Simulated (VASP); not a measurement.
```
CELL_PARAMETERS angstrom
      3.96873     0.00000     0.00000
      0.00000     3.98734     0.00000
      0.00000     0.00000     5.04224
ATOMIC_POSITIONS crystal
  Pb 0.50000 0.00000 0.76500
  Pb 0.00000 0.50000 0.23500
  O  0.50000 0.50000 0.00000
  O  0.01020 0.00000 0.00000
```

The base run (VASP): PBE GGA, plane waves, VASP's PBE PAW potentials (set 64). Run with 520 eV cut-off, 5×5×4 Γ-centred mesh, Gaussian smearing of 0.050 eV, potentials Pb_d O.

Only the charge mixing is varied, by three tags set together (AMIX, BMIX, IMIX), which the base run leaves at their defaults; ΔE counts from the base run. The base run took about 40 core-seconds. The timings are rough (shared machines, no repeats); factors under 2 mean little.

```
setting                              cost over the base run  electronic steps  ΔE (meV/atom)
-----------------------------------  ----------------------  ----------------  -------------
base run                                          reference                15            0.0
AMIX = 0.2, BMIX = 3.0, IMIX = 4       within a factor of 2                18            0.0
AMIX = 0.1, BMIX = 0.0001, IMIX = 4    within a factor of 2                19            0.0
AMIX = 0.1, BMIX = 0.0001, IMIX = 1           about 3 times                57            0.0
AMIX = 0.1, BMIX = 1.0, IMIX = 1              about 4 times                68            0.0
```

Left out are runs that failed, have no time on record or changed the cell.

The compound is PbO in the litharge structure. The cell was not relaxed at this level, it is distorted from the ideal structure.
